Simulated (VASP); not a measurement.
These are PBE GGA, VASP's PBE PAW potentials (set 64) (plane waves; VASP) values and carry that method's errors.

VASP input:

File KPOINTS:
```
Automatic mesh
0
Gamma
8 8 8
0 0 0
```

### INCAR
```
LREAL  =  .FALSE.
LMAXMIX  =  4   # l cut-off of mixed one-centre charges
ALGO  =  Normal
SYSTEM  =  BaF2
SIGMA  =  0.05
ISIF  =  2   # forces and stress, cell fixed
ISMEAR  =  0
ENCUT  =  600
LCHARG  =  .FALSE.
EDIFF  =  1E-7   # SCF stop (eV)
LWAVE  =  .FALSE.
GGA  =  PE   # PBE
LASPH  =  .TRUE.
PREC  =  Accurate
NELM  =  100
```

POSCAR:
```
BaF2
1
   -0.0000000000     3.1415051749     3.1415051749
    3.1415051749    -0.0000000000     3.1415051749
    3.1415051749     3.1415051749    -0.0000000000
Ba F
1 2
Direct
  1.0000000000   0.0000000000   1.0000000000
  0.2738739062   0.2261260938   0.2261260938
  0.7500000000   0.7500000000   0.7500000000
```

POTCAR, in this order: Ba_sv F (PBE.64 set). Program: vasp_std.

The run wrote:

**OSZICAR**
```
       N       E                     dE             d eps       ncg     rms          rms(c)
DAV:   1     0.173036399258E+03    0.17304E+03   -0.14194E+04  3040   0.156E+03
DAV:   2    -0.116005817519E+02   -0.18464E+03   -0.18026E+03  3968   0.307E+02
DAV:   3    -0.187645157142E+02   -0.71639E+01   -0.71562E+01  4008   0.705E+01
DAV:   4    -0.188979556168E+02   -0.13344E+00   -0.13342E+00  4024   0.807E+00
DAV:   5    -0.189024085917E+02   -0.44530E-02   -0.44530E-02  4168   0.103E+00    0.850E+00
DAV:   6    -0.170798257659E+02    0.18226E+01   -0.10102E+01  3048   0.249E+01    0.422E+00
DAV:   7    -0.170731529027E+02    0.66729E-02   -0.37158E-01  4024   0.567E+00    0.212E+00
DAV:   8    -0.170906458341E+02   -0.17493E-01   -0.62501E-02  3592   0.309E+00    0.284E-01
DAV:   9    -0.170994601751E+02   -0.88143E-02   -0.15471E-02  3856   0.916E-01    0.152E-01
DAV:  10    -0.171021531421E+02   -0.26930E-02   -0.41482E-03  3104   0.483E-01    0.451E-02
DAV:  11    -0.171021472816E+02    0.58605E-05   -0.41027E-04  4184   0.161E-01    0.204E-02
DAV:  12    -0.171021674593E+02   -0.20178E-04   -0.83552E-05  3040   0.692E-02    0.356E-03
DAV:  13    -0.171021674662E+02   -0.69526E-08   -0.23454E-06  4272   0.130E-02    0.180E-03
DAV:  14    -0.171021677120E+02   -0.24582E-06   -0.22435E-07  2824   0.473E-03    0.667E-04
DAV:  15    -0.171021678351E+02   -0.12304E-06   -0.34395E-08  2464   0.186E-03    0.262E-04
DAV:  16    -0.171021678277E+02    0.74140E-08   -0.13990E-08  2672   0.128E-03
   1 F= -.17102168E+02 E0= -.17102168E+02  d E =-.168644E-18
```

OUTCAR:
```
------------------------ aborting loop because EDIFF is reached ----------------------------------------
  FORCE on cell =-STRESS in cart. coord.  units (eV):
  Direction    XX          YY          ZZ          XY          YZ          ZX
  --------------------------------------------------------------------------------------
  Total        0.0817606      0.0692096      0.0692096      0.0000000      0.3646866      0.0000000
  in kB        2.1125714      1.7882716      1.7882716      0.0000000      9.4229536      0.0000000
  external PRESSURE =       1.8963715 kB  Pullay stress =       0.0000000 kB
  volume of cell :       62.01
      direct lattice vectors                 reciprocal lattice vectors
     0.000000000  3.141505175  3.141505175    -0.159159375  0.159159375  0.159159375
     3.141505175  0.000000000  3.141505175     0.159159375 -0.159159375  0.159159375
     3.141505175  3.141505175  0.000000000     0.159159375  0.159159375 -0.159159375
 POSITION                                       TOTAL-FORCE (eV/Angst)
 -----------------------------------------------------------------------------------
      0.00000      0.00000      0.00000        -0.237399      0.000000      0.000000
      1.42075      1.57075      1.57075         0.411451      0.000000      0.000000
      4.71226      4.71226      4.71226        -0.174051      0.000000      0.000000
 -----------------------------------------------------------------------------------
    total drift:                               -0.000530      0.000001      0.000001
  FREE ENERGIE OF THE ION-ELECTRON SYSTEM (eV)
  ---------------------------------------------------
  free  energy   TOTEN  =       -17.1021678277 eV

  energy  without entropy=      -17.1021678277  energy(sigma->0) =      -17.10216783
```
(Selected blocks of OUTCAR.)

**OUTCAR**
```
 val. band max:       -2.2057438222   @ k =   0.0000   0.1250   0.1250

 cond. band min:       4.3423830842   @ k =   0.0000   0.0000   0.0000


 Fermi energy:        -1.9118581176

 k-point     1 :       0.0000    0.0000    0.0000
  band No.  band energies     occupation
      1     -25.4369      2.00000
      2     -21.1083      2.00000
      3     -21.0932      2.00000
      4     -10.3414      2.00000
      5     -10.3225      2.00000
      6     -10.3181      2.00000
      7      -3.6514      2.00000
      8      -3.6171      2.00000
      9      -3.5362      2.00000
     10      -2.3569      2.00000
     11      -2.2761      2.00000
     12      -2.2149      2.00000
     13       4.3424      0.00000
     14       6.8029      0.00000
     15       6.8050      0.00000
     16       8.6307      0.00000

 k-point     2 :       0.1250    0.0000    0.0000
  band No.  band energies     occupation
      1     -25.4121      2.00000
      2     -21.1379      2.00000
      3     -21.1100      2.00000
      4     -10.3683      2.00000
      5     -10.3421      2.00000
      6     -10.3284      2.00000
      7      -3.5726      2.00000
      8      -3.4778      2.00000
      9      -3.4677      2.00000
     10      -2.3799      2.00000
     11      -2.3586      2.00000
     12      -2.2760      2.00000
     13       4.6690      0.00000
     14       6.7667      0.00000
     15       6.8136      0.00000
     16       8.6440      0.00000

 k-point     3 :       0.0000    0.1250    0.0000
  band No.  band energies     occupation
      1     -25.4148      2.00000
      2     -21.1282      2.00000
      3     -21.1123      2.00000
      4     -10.3621      2.00000
      5     -10.3600      2.00000
      6     -10.3290      2.00000
      7      -3.5896      2.00000
      8      -3.5577      2.00000
      9      -3.4088      2.00000
     10      -2.4348      2.00000
     11      -2.3085      2.00000
     12      -2.2362      2.00000
     13       4.6947      0.00000
...
```

Unless said otherwise, spin-orbit coupling is left out, though it shifts the bands of the heavy elements here.

The compound is BaF2 in the fluorite structure. This cell was strained or had an atom moved on purpose.
